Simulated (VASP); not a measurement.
# CsAuF3 (Pm-3m) in VASP: further runs

The runs below take CsAuF3 through single point, with PBEsol+D4.

Everything below comes from runs of VASP 6.6.1. Logs are shortened: lines on timing, memory, paths and dates and some standing lists are left out, and cuts for length are marked.

## (1) The cell of the first run

The structure is cubic, space group Pm-3m (No. 221). The conventional cell has a = 4.420 Å, b = 4.420 Å, c = 4.420 Å, α = 90.00°, β = 90.00°, γ = 90.00°. Within 4.1 Å of Cs (site symmetry m-3m) lie 12 F at 3.13 Å and 8 Au at 3.83 Å. Au (site symmetry m-3m) has 6 F at 2.21 Å within 2.9 Å. F (site symmetry 4/mmm) has 2 Au at 2.21 Å within 2.9 Å.

## (2) Single point, PBEsol+D4

Contents of INCAR:

```
PREC     = Accurate       # precision mode
ENCUT    = 520            # plane-wave cutoff, eV
EDIFF    = 1E-6           # SCF threshold, eV
ISMEAR   = 1              # smearing method
SIGMA    = 0.1            # smearing width, eV
LREAL    = False          # projectors in reciprocal space
LASPH    = True           # aspherical terms in the spheres
NELM     = 80             # most SCF steps
ALGO     = Normal         # electronic algorithm
ISIF     = 2              # what is computed and relaxed
LWAVE    = False          # write WAVECAR
LCHARG   = True           # write CHGCAR
GGA      = PS             # functional
IVDW     = 13             # dispersion correction
LELF     = True           # ELF
LVHAR    = True         
NBANDS   = 28             # bands
```

Contents of KPOINTS:

```
regular mesh
0
Gamma
  4 4 4
```

Contents of POSCAR:

```
CsAuF3
1.0
    4.4200629843      0.0000000000      0.0000000000
    0.0000000000      4.4200629843      0.0000000000
    0.0000000000      0.0000000000      4.4200629843
Cs Au F
1 1 3
Direct
    0.0000000000      0.0000000000      0.0000000000
    0.5000000000      0.5000000000      0.5000000000
    0.5000000000      0.5000000000      0.0000000000
    0.0000000000      0.5000000000      0.5000000000
    0.5000000000      0.0000000000      0.5000000000
```

Potentials or basis: VASP PAW PBE potentials, release 64 (Cs_sv, Au, F).

The run is started by

```sh
$ cat potpaw_PBE.64/Cs_sv/POTCAR potpaw_PBE.64/Au/POTCAR potpaw_PBE.64/F/POTCAR > POTCAR
$ mpirun -np 1 vasp_std > vasp.out
```

OUTCAR:

```text
PREC = Accurate
   ENCUT = 520
   EDIFF = 1E-6
   ISMEAR = 1
   LREAL = False
   LASPH = True
   NELM = 80
   ISIF = 2
   GGA = PS
   IVDW = 13

 ion  position               nearest neighbor table
   1  0.000  0.000  0.000-
   2  0.500  0.500  0.500-   3 2.21   4 2.21   5 2.21   3 2.21   5 2.21   4 2.21
   3  0.500  0.500  0.000-   2 2.21   2 2.21
   4  0.000  0.500  0.500-   2 2.21   2 2.21
   5  0.500  0.000  0.500-   2 2.21   2 2.21

  LATTYP: Found a simple cubic cell.
 ALAT       =     4.4200629843

  Lattice vectors:

 A1 = (   4.4200629843,   0.0000000000,   0.0000000000)
 A2 = (   0.0000000000,   4.4200629843,   0.0000000000)
 A3 = (   0.0000000000,   0.0000000000,   4.4200629843)

Analysis of symmetry for initial positions (statically):
=====================================================================
 Subroutine PRICEL returns:
 Original cell was already a primitive cell.

 Routine SETGRP: Setting up the symmetry group for a
 simple cubic supercell.

 Subroutine GETGRP returns: Found 48 space group operations
 (whereof 48 operations were pure point group operations)
 out of a pool of 48 trial point group operations.

The static configuration has the point symmetry O_h .

Analysis of symmetry for dynamics (positions and initial velocities):
=====================================================================
 Subroutine PRICEL returns:
 Original cell was already a primitive cell.

 Routine SETGRP: Setting up the symmetry group for a
 simple cubic supercell.

 Subroutine GETGRP returns: Found 48 space group operations
 (whereof 48 operations were pure point group operations)
 out of a pool of 48 trial point group operations.

The dynamic configuration has the point symmetry O_h .

 Subroutine INISYM returns: Found 48 space group operations
 (whereof 48 operations are pure point group operations),
 and found     1 'primitive' translations

----------------------------------------------------------------------------------------

                                     Primitive cell

  volume of cell :      86.3546

  direct lattice vectors                    reciprocal lattice vectors
     4.420062984  0.000000000  0.000000000     0.226241120  0.000000000  0.000000000
     0.000000000  4.420062984  0.000000000     0.000000000  0.226241120  0.000000000
     0.000000000  0.000000000  4.420062984     0.000000000  0.000000000  0.226241120

  length of vectors
     4.420062984  4.420062984  4.420062984     0.226241120  0.226241120  0.226241120

  position of ions in fractional coordinates (direct lattice)
     0.000000000  0.000000000  0.000000000
     0.500000000  0.500000000  0.500000000
     0.500000000  0.500000000  0.000000000
     0.000000000  0.500000000  0.500000000
     0.500000000  0.000000000  0.500000000

  ion indices of the primitive-cell ions
   primitive index   ion index
                 1           1
                 2           2
                 3           3
                 4           4
                 5           5

----------------------------------------------------------------------------------------

 KPOINTS: regular mesh

Automatic generation of k-mesh.
 Grid dimensions read from file:
 generate k-points for:    4    4    4

 Generating k-lattice:

  Cartesian coordinates                     Fractional coordinates (reciprocal lattice)
     0.056560280  0.000000000  0.000000000     0.250000000  0.000000000  0.000000000
     0.000000000  0.056560280  0.000000000     0.000000000  0.250000000  0.000000000
     0.000000000  0.000000000  0.056560280     0.000000000  0.000000000  0.250000000

  Length of vectors
     0.056560280  0.056560280  0.056560280

  Shift w.r.t. Gamma in fractional coordinates (k-lattice)
     0.000000000  0.000000000  0.000000000

 Subroutine IBZKPT returns following result:
 ===========================================

 Found     10 irreducible k-points:

 Following reciprocal coordinates:
            Coordinates               Weight
  0.000000  0.000000  0.000000      1.000000
  0.250000  0.000000  0.000000      6.000000
  0.500000  0.000000  0.000000      3.000000
  0.250000  0.250000  0.000000     12.000000
  0.500000  0.250000  0.000000     12.000000
  0.500000  0.500000  0.000000      3.000000
  0.250000  0.250000  0.250000      8.000000
  0.500000  0.250000  0.250000     12.000000
  0.500000  0.500000  0.250000      6.000000
  0.500000  0.500000  0.500000      1.000000
   k-points           NKPTS =     10   k-points in BZ     NKDIM =     10   number of bands    NBANDS=     28
   number of dos      NEDOS =    301   number of ions     NIONS =      5
   total plane-waves  NPLWV =  46656
   dimension x,y,z NGX =    36 NGY =   36 NGZ =   36
   dimension x,y,z NGXF=    72 NGYF=   72 NGZF=   72
   ions per type =               1   1   3
   NGX,Y,Z   is equivalent  to a cutoff of  13.54, 13.54, 13.54 a.u.
   NGXF,Y,Z  is equivalent  to a cutoff of  27.08, 27.08, 27.08 a.u.
 SYSTEM =  unknown system
[... 67 lines left out ...]
      1     -20.6970      2.00000
      2     -20.3235      2.00000
      3     -20.3235      2.00000
      4     -17.6465      2.00000
      5      -4.8813      2.00000
      6      -4.8813      2.00000
[... 20 lines left out ...]
     27      10.9201      0.00000
     28      10.9201      0.00000

 k-point     2 :       0.2500    0.0000    0.0000
  band No.  band energies     occupation
      1     -20.6238      2.00000
      2     -20.3261      2.00000
      3     -20.3217      2.00000
      4     -17.6693      2.00000
      5      -4.9330      2.00000
      6      -4.7753      2.00000
[... 20 lines left out ...]
     27      10.4434      0.00000
     28      10.9019      0.00000

 k-point     3 :       0.5000    0.0000    0.0000
  band No.  band energies     occupation
      1     -20.5344      2.00000
      2     -20.3447      2.00000
      3     -20.3208      2.00000
      4     -17.6921      2.00000
      5      -5.1060      2.00000
      6      -4.6520      2.00000
[... 20 lines left out ...]
     27      10.8828      0.00000
     28      12.6876      0.00000

 k-point     4 :       0.2500    0.2500    0.0000
  band No.  band energies     occupation
      1     -20.5579      2.00000
      2     -20.3227      2.00000
      3     -20.3206      2.00000
      4     -17.6835      2.00000
      5      -4.9749      2.00000
      6      -4.8282      2.00000
[... 20 lines left out ...]
     27      10.9261      0.00000
     28      10.9739      0.00000

 k-point     5 :       0.5000    0.2500    0.0000
  band No.  band energies     occupation
      1     -20.4800      2.00000
      2     -20.3312      2.00000
      3     -20.3183      2.00000
      4     -17.6977      2.00000
      5      -5.0903      2.00000
      6      -4.8638      2.00000
[... 20 lines left out ...]
     27      10.9513      0.00000
     28      12.5162      0.00000

 k-point     6 :       0.5000    0.5000    0.0000
  band No.  band energies     occupation
      1     -20.4233      2.00000
      2     -20.3182      2.00000
      3     -20.3182      2.00000
      4     -17.7034      2.00000
      5      -5.0466      2.00000
      6      -5.0466      2.00000
[... 20 lines left out ...]
     27      11.0145      0.00000
     28      11.1288      0.00000

 k-point     7 :       0.2500    0.2500    0.2500
  band No.  band energies     occupation
      1     -20.4964      2.00000
      2     -20.3183      2.00000
      3     -20.3183      2.00000
      4     -17.6869      2.00000
      5      -5.0564      2.00000
      6      -5.0564      2.00000
[... 20 lines left out ...]
     27      10.3181      0.00000
     28      11.0636      0.00000

 k-point     8 :       0.5000    0.2500    0.2500
  band No.  band energies     occupation
      1     -20.4253      2.00000
      2     -20.3231      2.00000
      3     -20.3160      2.00000
      4     -17.6905      2.00000
      5      -5.1859      2.00000
      6      -5.1396      2.00000
[... 20 lines left out ...]
     27      10.8907      0.00000
     28      11.8794      0.00000

 k-point     9 :       0.5000    0.5000    0.2500
  band No.  band energies     occupation
      1     -20.3680      2.00000
      2     -20.3149      2.00000
      3     -20.3149      2.00000
      4     -17.6832      2.00000
      5      -5.3132      2.00000
      6      -5.3132      2.00000
[... 20 lines left out ...]
     27      12.8424      0.00000
     28      12.9985      0.00000

 k-point    10 :       0.5000    0.5000    0.5000
  band No.  band energies     occupation
      1     -20.3118      2.00000
      2     -20.3118      2.00000
      3     -20.3118      2.00000
      4     -17.6628      2.00000
      5      -5.5280      2.00000
      6      -5.5280      2.00000
[... 20 lines left out ...]
     27      12.6717      0.00000
     28      13.3041      0.00000

------------------------ aborting loop because EDIFF is reached ----------------------------------------

  DFT-D4 for vdW energy calculation

  Edisp (eV):   -0.44342

  FORCE on cell =-STRESS in cart. coord.  units (eV):
  Direction    XX          YY          ZZ          XY          YZ          ZX
  --------------------------------------------------------------------------------------
  -------------------------------------------------------------------------------------
  Total       0.73162     0.73162     0.73162    -0.00000    -0.00000     0.00000
  in kB      13.57402    13.57402    13.57402    -0.00000    -0.00000     0.00000
  external pressure =       13.57 kB  Pullay stress =        0.00 kB

 VOLUME and BASIS-vectors are now :
 -----------------------------------------------------------------------------
  energy-cutoff  :      520.00
  volume of cell :       86.35
      direct lattice vectors                 reciprocal lattice vectors
     4.420062984  0.000000000  0.000000000     0.226241120  0.000000000  0.000000000
     0.000000000  4.420062984  0.000000000     0.000000000  0.226241120  0.000000000
     0.000000000  0.000000000  4.420062984     0.000000000  0.000000000  0.226241120

 POSITION                                       TOTAL-FORCE (eV/Angst)
 -----------------------------------------------------------------------------------
      0.00000      0.00000      0.00000         0.000000      0.000000      0.000000
      2.21003      2.21003      2.21003         0.000000      0.000000      0.000000
      2.21003      2.21003      0.00000         0.000000      0.000000      0.000000
      0.00000      2.21003      2.21003         0.000000      0.000000      0.000000
      2.21003      0.00000      2.21003         0.000000      0.000000      0.000000
 -----------------------------------------------------------------------------------
    total drift:                                0.000000      0.000000      0.000000

  FREE ENERGIE OF THE ION-ELECTRON SYSTEM (eV)
  ---------------------------------------------------
  free  energy   TOTEN  =       -19.3136874558 eV

  energy  without entropy=      -19.3101374480  energy(sigma->0) =      -19.31250412
```

Wall time 41 s (1 thread of Intel Xeon 8259CL, shared host); peak memory 0.21 GiB.

Results:

- Free energy: -19.3137 eV
- Pressure: 1.4 GPa
- Band gap on the k mesh: zero (an odd number of electrons rules out a gap without spin polarisation)
- Dispersion energy per atom: -0.089 eV

Caveat: the PAW data sets were made with another functional, which shifts forces and pressure a little; spin-orbit coupling is left out, which moves the levels of the heavy elements; an odd number of electrons without spin polarisation forces a metal; a magnetic or distorted state may lie lower.

## (3) Single point, PBEsol+D4

This run uses another cell than the first one, of 17.62 Å³/atom.

Contents of INCAR:

```
SYSTEM = CsAuF3
PREC     = Accurate       ! precision mode
ENCUT    = 520            ! plane-wave cutoff, eV
EDIFF    = 1E-7           ! SCF threshold, eV
ISMEAR   = 1              ! smearing method
SIGMA    = 0.1            ! smearing width, eV
LREAL    = .False.        ! projectors in reciprocal space
LASPH    = .True.         ! aspherical terms in the spheres
NELM     = 60             ! most SCF steps
ALGO     = Normal         ! electronic algorithm
ISIF     = 2              ! what is computed and relaxed
LWAVE    = .False.        ! write WAVECAR
LCHARG   = .False.        ! write CHGCAR
GGA      = PS             ! functional
IVDW     = 13             ! dispersion correction
NBANDS   = 28             ! bands
```

Contents of KPOINTS:

```
regular mesh
0
Gamma
  4 4 4
  0 0 0
```

POSCAR: that of step 2 with these lines changed.

```diff
@@ -2,5 +2,5 @@
 1.0
-    4.4200629843      0.0000000000      0.0000000000
-    0.0000000000      4.4200629843      0.0000000000
-    0.0000000000      0.0000000000      4.4200629843
+    4.4499291807      0.0000000000      0.0000000000
+    0.0000000000      4.4499291807      0.0000000000
+    0.0000000000      0.0000000000      4.4499291807
 Cs Au F
```

Potentials or basis: VASP PAW PBE potentials, release 64 (Cs_sv, Au, F).

The run is started by

```sh
$ cat potpaw_PBE.64/Cs_sv/POTCAR potpaw_PBE.64/Au/POTCAR potpaw_PBE.64/F/POTCAR > POTCAR
$ mpirun -np 1 vasp_std > vasp.out
```

Wall time 49 s (1 thread of Intel Xeon 8259CL, shared host); peak memory 0.21 GiB.

The run converged. Its results:

| Quantity | Value |
| --- | --- |
| Free energy | -19.3229 eV |
| Pressure | -0.2 GPa |
| Band gap on the k mesh | zero (an odd number of electrons rules out a gap without spin polarisation) |
| Dispersion energy per atom | -0.087 eV |

Levels at points of the mesh, in eV from the Fermi level:
| k point | band 18 | band 19 | band 20 | band 21 | band 22 | band 23 |
| --- | --- | --- | --- | --- | --- | --- |
| (0.00, 0.00, 0.00) | -2.98 | -2.98 | -2.32 | -2.32 | 0.91 | 5.62 |
| (0.50, 0.00, 0.00) | -2.31 | -1.90 | -1.90 | -0.96 | 3.75 | 5.69 |
| (0.50, 0.50, 0.00) | -1.91 | -1.80 | -1.54 | 0.88 | 4.42 | 7.15 |
| (0.50, 0.50, 0.50) | -1.45 | -1.45 | 0.88 | 0.88 | 5.41 | 5.41 |

Caveat: the PAW data sets were made with another functional, which shifts forces and pressure a little; spin-orbit coupling is left out, which moves the levels of the heavy elements; an odd number of electrons without spin polarisation forces a metal; a magnetic or distorted state may lie lower.

## (4) Single point, PBEsol+D4

This run uses another cell than the first one, of 17.62 Å³/atom.

Contents of INCAR:

```
PREC = Accurate
ENCUT = 520
EDIFF = 1E-6
ISMEAR = 1
SIGMA = 0.1
LREAL = F
LASPH = T
NELM = 80
ALGO = Normal
ISIF = 2
LWAVE = F
LCHARG = F
GGA = PS
IVDW = 13
NBANDS = 28
```

Contents of KPOINTS:

```
Automatic mesh
0
Gamma
  4 4 4
```

POSCAR is that of step 3.

The run is started by

```sh
$ cat potpaw_PBE.64/Cs_sv/POTCAR potpaw_PBE.64/Au/POTCAR potpaw_PBE.64/F/POTCAR > POTCAR
$ mpirun -np 1 vasp_std > vasp.out
```

Wall time 39 s (1 thread of Intel Xeon 8259CL, shared host); peak memory 0.21 GiB.

Results (log left out):

```
Free energy                : -19.3229 eV
Pressure                   : -0.2 GPa
Band gap on the k mesh     : zero (an odd number of electrons rules out a gap without spin polarisation)
Dispersion energy per atom : -0.087 eV
```

Levels at points of the mesh, in eV from the Fermi level:
| k point | band 16 | band 17 | band 18 | band 19 | band 20 | band 21 | band 22 | band 23 | band 24 | band 25 |
| --- | --- | --- | --- | --- | --- | --- | --- | --- | --- | --- |
| (0.00, 0.00, 0.00) | -3.29 | -2.98 | -2.98 | -2.98 | -2.32 | -2.32 | 0.91 | 5.62 | 5.62 | 7.83 |
| (0.50, 0.00, 0.00) | -3.71 | -2.96 | -2.31 | -1.90 | -1.90 | -0.96 | 3.75 | 5.69 | 6.43 | 7.90 |
| (0.50, 0.50, 0.00) | -3.27 | -1.91 | -1.91 | -1.80 | -1.54 | 0.88 | 4.42 | 7.15 | 8.21 | 8.21 |
| (0.50, 0.50, 0.50) | -3.26 | -1.45 | -1.45 | -1.45 | 0.88 | 0.88 | 5.41 | 5.41 | 5.41 | 6.02 |

Caveat: the PAW data sets were made with another functional, which shifts forces and pressure a little; spin-orbit coupling is left out, which moves the levels of the heavy elements; an odd number of electrons without spin polarisation forces a metal; a magnetic or distorted state may lie lower.

## (5) Single point, PBEsol+D4

This run uses another cell than the first one, of 17.98 Å³/atom.

Contents of INCAR:

```
PREC     = Accurate       # precision mode
ENCUT    = 520            # plane-wave cutoff, eV
EDIFF    = 1E-6           # SCF threshold, eV
ISMEAR   = 1              # smearing method
SIGMA    = 0.1            # smearing width, eV
LREAL    = F              # projectors in reciprocal space
LASPH    = T              # aspherical terms in the spheres
NELM     = 60             # most SCF steps
ALGO     = Normal         # electronic algorithm
ISIF     = 2              # what is computed and relaxed
LWAVE    = F              # write WAVECAR
LCHARG   = F              # write CHGCAR
GGA      = PS             # functional
IVDW     = 13             # dispersion correction
NBANDS   = 28             # bands
```

KPOINTS is that of step 4.

POSCAR: that of step 4 with these lines changed.

```diff
@@ -2,5 +2,5 @@
 1.0
-    4.4499291807      0.0000000000      0.0000000000
-    0.0000000000      4.4499291807      0.0000000000
-    0.0000000000      0.0000000000      4.4499291807
+    4.4793997692      0.0000000000      0.0000000000
+    0.0000000000      4.4793997692      0.0000000000
+    0.0000000000      0.0000000000      4.4793997692
 Cs Au F
```

The run is started by

```sh
$ cat potpaw_PBE.64/Cs_sv/POTCAR potpaw_PBE.64/Au/POTCAR potpaw_PBE.64/F/POTCAR > POTCAR
$ mpirun -np 1 vasp_std > vasp.out
```

Wall time 40 s (1 thread of Intel Xeon 8259CL, shared host); peak memory 0.22 GiB.

Results (log left out):

```yaml
Free_energy: -19.3171 eV
Pressure: -1.5 GPa
Band_gap_on_the_k_mesh: zero (an odd number of electrons rules out a gap without spin polarisation)
Dispersion_energy_per_atom: -0.085 eV
```

Levels at points of the mesh, in eV from the Fermi level:
```
           k point  band 18  band 19  band 20  band 21  band 22  band 23
(0.00, 0.00, 0.00)    -2.88    -2.88    -2.27    -2.27     0.91     5.73
(0.50, 0.00, 0.00)    -2.26    -1.83    -1.83    -0.94     3.69     5.73
(0.50, 0.50, 0.00)    -1.84    -1.76    -1.49     0.86     4.40     7.21
(0.50, 0.50, 0.50)    -1.40    -1.40     0.86     0.86     5.49     5.49
```

Caveat: the PAW data sets were made with another functional, which shifts forces and pressure a little; spin-orbit coupling is left out, which moves the levels of the heavy elements; an odd number of electrons without spin polarisation forces a metal; a magnetic or distorted state may lie lower.

## (6) Overview

| cell | gap on the mesh (eV) | pressure (GPa) |
| --- | --- | --- |
| a = 4.420 Å, 5 atoms | none | 1.4 |
| a = 4.450 Å, 5 atoms | none | -0.2 |
| a = 4.479 Å, 5 atoms | none | -1.5 |

Alike in all rows: task single point; level PBEsol+D4; potentials or basis VASP PAW PBE potentials, release 64 (Cs_sv, Au, F); no spin polarisation; k mesh 4 × 4 × 4; cutoff (eV) 520; smearing methfessel-paxton 0.1 eV.

Caveats: the PAW data sets were made with another functional, which shifts forces and pressure a little; spin-orbit coupling is left out, which moves the levels of the heavy elements; an odd number of electrons without spin polarisation forces a metal; a magnetic or distorted state may lie lower.

Total energies depend on the potentials used, so only differences within one code and one set of settings carry meaning.
